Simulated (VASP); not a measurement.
Output of a VASP run:

**OSZICAR**
```
       N       E                     dE             d eps       ncg     rms          rms(c)
DAV:   1     0.545553076123E+02    0.54555E+02   -0.88154E+03  1736   0.135E+03
DAV:   2    -0.205055865067E+02   -0.75061E+02   -0.69107E+02  2316   0.249E+02
DAV:   3    -0.234485029050E+02   -0.29429E+01   -0.29240E+01  2264   0.435E+01
DAV:   4    -0.235354187594E+02   -0.86916E-01   -0.86876E-01  2248   0.687E+00
DAV:   5    -0.235373001457E+02   -0.18814E-02   -0.18813E-02  2220   0.838E-01    0.349E+01
DAV:   6    -0.201585088981E+02    0.33788E+01   -0.17863E+01  1952   0.309E+01    0.361E+01
DAV:   7    -0.199290660602E+02    0.22944E+00   -0.12741E+00  2168   0.844E+00    0.256E+01
DAV:   8    -0.198962695395E+02    0.32797E-01   -0.27327E-01  2060   0.463E+00    0.739E+00
DAV:   9    -0.198875015644E+02    0.87680E-02   -0.34314E-02  2068   0.161E+00    0.731E-01
DAV:  10    -0.198875810527E+02   -0.79488E-04   -0.71996E-04  2140   0.250E-01    0.589E-01
DAV:  11    -0.198876555770E+02   -0.74524E-04   -0.38576E-04  1940   0.217E-01    0.725E-02
DAV:  12    -0.198876534757E+02    0.21013E-05   -0.13358E-05  2256   0.352E-02    0.432E-02
DAV:  13    -0.198876532703E+02    0.20538E-06   -0.21394E-06  1940   0.102E-02
   1 F= -.19887653E+02 E0= -.19887657E+02  d E =-.198877E+02
```

OUTCAR:
```
------------------------ aborting loop because EDIFF is reached ----------------------------------------
  FORCE on cell =-STRESS in cart. coord.  units (eV):
  Direction    XX          YY          ZZ          XY          YZ          ZX
  --------------------------------------------------------------------------------------
  Total       -0.0197994     -0.0197994     -0.0197994      0.0000000     -0.0000000      0.0000000
  in kB       -1.1314666     -1.1314666     -1.1314666      0.0000000     -0.0000000      0.0000000
  external PRESSURE =      -1.1314666 kB  Pullay stress =       0.0000000 kB
  volume of cell :       28.04
      direct lattice vectors                 reciprocal lattice vectors
     0.000000000  2.411185593  2.411185593    -0.207366866  0.207366866  0.207366866
     2.411185593  0.000000000  2.411185593     0.207366866 -0.207366866  0.207366866
     2.411185593  2.411185593  0.000000000     0.207366866  0.207366866 -0.207366866
 POSITION                                       TOTAL-FORCE (eV/Angst)
 -----------------------------------------------------------------------------------
      0.00000      0.00000      0.00000        -0.000000      0.000000      0.000000
      2.41119      2.41119      2.41119         0.000000      0.000000     -0.000000
 -----------------------------------------------------------------------------------
    total drift:                                0.000000      0.000000      0.000000
  FREE ENERGIE OF THE ION-ELECTRON SYSTEM (eV)
  ---------------------------------------------------
  free  energy   TOTEN  =       -19.8876532703 eV

  energy  without entropy=      -19.8876631397  energy(sigma->0) =      -19.88765656

 reached required accuracy - stopping structural energy minimisation
```
(Selected blocks of OUTCAR.)

File POSCAR:
```
YN
1
    0.0000000000     2.4111855927     2.4111855927
    2.4111855927    -0.0000000000     2.4111855927
    2.4111855927     2.4111855927    -0.0000000000
Y N
1 1
Direct
  0.0000000000   0.0000000000   0.0000000000
  0.5000000000   0.5000000000   0.5000000000
```

Question: Reconstruct the remaining input files.

Answer: Several could match; the one computed here: the input of the run itself, LDA (Ceperley-Alder, Perdew-Zunger), plane waves, VASP's LDA PAW potentials (set 64).

### INCAR
```
SYSTEM = YN
PREC = Accurate
ENCUT = 520
EDIFF = 1E-6
NELM = 100
ALGO = Normal
LREAL = .FALSE.
LASPH = .TRUE.
ISMEAR = 1
SIGMA = 0.1
LMAXMIX = 4
LWAVE = .FALSE.
LCHARG = .FALSE.
IBRION = 2
ISIF = 3
NSW = 60
EDIFFG = -0.01
```

### KPOINTS
```
Automatic mesh
0
gamma
12 12 12
```

POTCAR, in this order: Y_sv N (LDA.64 set). Program: vasp_std.

The compound is YN in the rock salt structure. It was relaxed first. The start is the result of an earlier pass.
